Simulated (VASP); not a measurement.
Level of theory: LDA (Ceperley-Alder, Perdew-Zunger), VASP's LDA PAW potentials (set 64) (plane waves; VASP 6.6.1).

Input for VASP

### INCAR
```
SYSTEM = HgSe
PREC = Accurate
ENCUT = 500
EDIFF = 1E-6
NELM = 100
ALGO = Normal
LREAL = .FALSE.
LASPH = .TRUE.
ISMEAR = 1
SIGMA = 0.1
LMAXMIX = 6
LWAVE = .FALSE.
LCHARG = .FALSE.
IBRION = 2
ISIF = 3
NSW = 40
EDIFFG = -0.02
PSTRESS = 200
```

POSCAR:
```
HgSe
1
    0.0000000000     2.8384835941     2.8384835941
    2.8384835941    -0.0000000000     2.8384835941
    2.8384835941     2.8384835941     0.0000000000
Hg Se
1 1
Direct
  1.0000000000   0.0000000000   1.0000000000
  0.2500000000   0.2500000000   0.2500000000
```

### KPOINTS
```
K-points
0
G
11 11 11
0 0 0
```

POTCAR, in this order: Hg Se (LDA.64 set). Program: vasp_std.

What VASP printed:

**OSZICAR**
```
       N       E                     dE             d eps       ncg     rms          rms(c)
DAV:   1     0.113135369065E+03    0.11314E+03   -0.88860E+03  1504   0.123E+03
DAV:   2    -0.104544239183E+01   -0.11418E+03   -0.10875E+03  1591   0.289E+02
DAV:   3    -0.530153331544E+01   -0.42561E+01   -0.41979E+01  1796   0.573E+01
DAV:   4    -0.532156903642E+01   -0.20036E-01   -0.20031E-01  1541   0.398E+00
DAV:   5    -0.532167224045E+01   -0.10320E-03   -0.10320E-03  1756   0.268E-01    0.141E+01
DAV:   6    -0.499252150758E+01    0.32915E+00   -0.62057E-01  1836   0.133E+01    0.981E+00
DAV:   7    -0.496600721346E+01    0.26514E-01   -0.21664E-01  1536   0.423E+00    0.275E+00
DAV:   8    -0.496128007769E+01    0.47271E-02   -0.36359E-02  1571   0.295E+00    0.283E-01
DAV:   9    -0.496095897506E+01    0.32110E-03   -0.28768E-03  1596   0.818E-01    0.938E-02
DAV:  10    -0.496094485226E+01    0.14123E-04   -0.10929E-04  1641   0.112E-01    0.297E-02
DAV:  11    -0.496094581821E+01   -0.96595E-06   -0.23349E-05  1546   0.679E-02    0.864E-03
DAV:  12    -0.496094448666E+01    0.13316E-05   -0.63292E-06  1536   0.428E-02    0.235E-03
DAV:  13    -0.496094454561E+01   -0.58953E-07   -0.49794E-07   753   0.564E-03
   1 F= 0.74869346E+00 E0= 0.74864005E+00  d E =0.748693E+00
```

OUTCAR:
```
------------------------ aborting loop because EDIFF is reached ----------------------------------------
  FORCE on cell =-STRESS in cart. coord.  units (eV):
  Direction    XX          YY          ZZ          XY          YZ          ZX
  --------------------------------------------------------------------------------------
  Total        5.6815525      5.6815525      5.6815525      0.0000000     -0.0000000     -0.0000000
  in kB      199.0162061    199.0162061    199.0162061      0.0000000     -0.0000000     -0.0000000
  external PRESSURE =      -0.9837939 kB  Pullay stress =     200.0000000 kB
  volume of cell :       45.74
      direct lattice vectors                 reciprocal lattice vectors
     0.000000000  2.838483594  2.838483594    -0.176150393  0.176150393  0.176150393
     2.838483594  0.000000000  2.838483594     0.176150393 -0.176150393  0.176150393
     2.838483594  2.838483594  0.000000000     0.176150393  0.176150393 -0.176150393
  FREE ENERGIE OF THE ION-ELECTRON SYSTEM (eV)
  ---------------------------------------------------
  free  energy   TOTEN  =        -4.9609445456 eV

  energy  without entropy=       -4.9611047483  energy(sigma->0) =       -4.96099795
  enthalpy is  TOTEN    =         0.7486934550 eV   P V=        5.7096380006

 reached required accuracy - stopping structural energy minimisation
```
(Selected blocks of OUTCAR.)

The compound is HgSe in the zinc blende structure. It was relaxed first under an external pressure of 20 GPa.
